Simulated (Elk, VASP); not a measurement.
An input for Elk (PBEsol, spin-orbit coupling in second variation, all-electron FP-LAPW, Elk's shipped species files, default APW+lo basis):

```
tasks
  0

xctype
  22

spinorb
  .true.

lmaxi
  3

nempty
  10

stype
  0

swidth
  0.00999582

maxscl
  100

scale
  13.40974224

avec
    1.0000000000    0.0000000000    0.0000000000
    0.0000000000    0.5517246725    0.0000000000
    0.0000000000    0.0000000000    0.7627749210

sppath
  'species/'

atoms
  2
  'Zr.in'
  4
  0.1760800000  0.2500000000  0.6308900000    0.0 0.0 0.0
  0.8239200000  0.7500000000  0.3691100000    0.0 0.0 0.0
  0.3239200000  0.7500000000  0.1308900000    0.0 0.0 0.0
  0.6760800000  0.2500000000  0.8691100000    0.0 0.0 0.0
  'Ge.in'
  4
  0.0483200000  0.2500000000  0.1521900000    0.0 0.0 0.0
  0.9516800000  0.7500000000  0.8478100000    0.0 0.0 0.0
  0.4516800000  0.7500000000  0.6521900000    0.0 0.0 0.0
  0.5483200000  0.2500000000  0.3478100000    0.0 0.0 0.0

ngridk
  3 4 3
```

Problem. Write the VASP files for the same calculation.

Solution. One set of files that does it:

**POSCAR**
```
ZrGe
1
    7.0961300000     0.0000000000     0.0000000000
    0.0000000000     3.9151100000     0.0000000000
    0.0000000000     0.0000000000     5.4127500000
Zr Ge
4 4
Direct
  0.1760800000   0.2500000000   0.6308900000
  0.8239200000   0.7500000000   0.3691100000
  0.3239200000   0.7500000000   0.1308900000
  0.6760800000   0.2500000000   0.8691100000
  0.0483200000   0.2500000000   0.1521900000
  0.9516800000   0.7500000000   0.8478100000
  0.4516800000   0.7500000000   0.6521900000
  0.5483200000   0.2500000000   0.3478100000
```

### INCAR
```
SYSTEM  =  ZrGe
PREC  =  Accurate; ENCUT  =  300; LREAL  =  .False.
LASPH  =  .True.
EDIFF  =  1E-6; NELM  =  100; ALGO  =  Normal
LMAXMIX  =  4
ISMEAR  =  0; SIGMA  =  0.272
GGA  =  PS; GGA_COMPAT  =  .False.
MAGMOM  =  24*0.0; LSORBIT  =  .True.; LNONCOLLINEAR  =  .True.
ISIF  =  2
LWAVE  =  .False.; LCHARG  =  .False.; LORBIT  =  11
```

KPOINTS:
```
Automatic mesh
0
Gamma
3 4 3
0 0 0
```

POTCAR, in this order: Zr_sv Ge_d (PBE.64 set). Program: vasp_ncl.

Both are inputs of real runs that ended normally. What can't carry over is the choice of potentials or basis and its cut-off, and each code's defaults.

VASP also gives the stress here, which the Elk input doesn't ask for.

The structure comes from a computed database's ZrGe entry (Pnma); how it stands against other phases isn't given here. The cell was not relaxed at this level, and it may have been scaled.
